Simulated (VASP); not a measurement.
These are r2SCAN meta-GGA, VASP's PBE PAW potentials (set 64) (plane waves; VASP 6.6.1) values and carry that method's errors. For the first row: Settings: 520 eV cut-off, 8×8×8 Γ-centred mesh, Gaussian smearing of 0.050 eV, potentials Pb_d S.

```
system           energy (eV/atom)
---------------  ----------------
PbS (rock salt)          -32.8061
Pb atom                  -53.4663
S atom                    -5.1165
```

Atoms are spin-polarised in a large box without symmetry, with the spin fixed by Hund's rule, and may not be in the lowest state of each functional; no zero-point energy is added.  Spin-orbit coupling is left out, which shifts such energies by up to tenths of an eV for the heavy elements here.

Q: What is the cohesive energy per atom of PbS?

A: The references average (1×(-53.4663) + 1×(-5.1165))/2 = -29.2914 eV, so the cohesive energy is -29.2914 − (-32.8061) = 3.515 eV/atom. Measured: 2.980 eV/atom at 0 K (as given by CRC Handbook of Chemistry and Physics, Standard Thermodynamic Properties of Chemical Substances; atomisation enthalpy at 298 K (2.968) less the gas atoms' H298-H0 (0.067), plus the solid's thermal (0.061) and zero-point (0.018) energy from a Debye model with theta = 183 K fitted to S(298) = 91.2 J/(mol K); atoms in their measured spin-orbit ground levels; the uncertainty is an estimate of this correction alone).
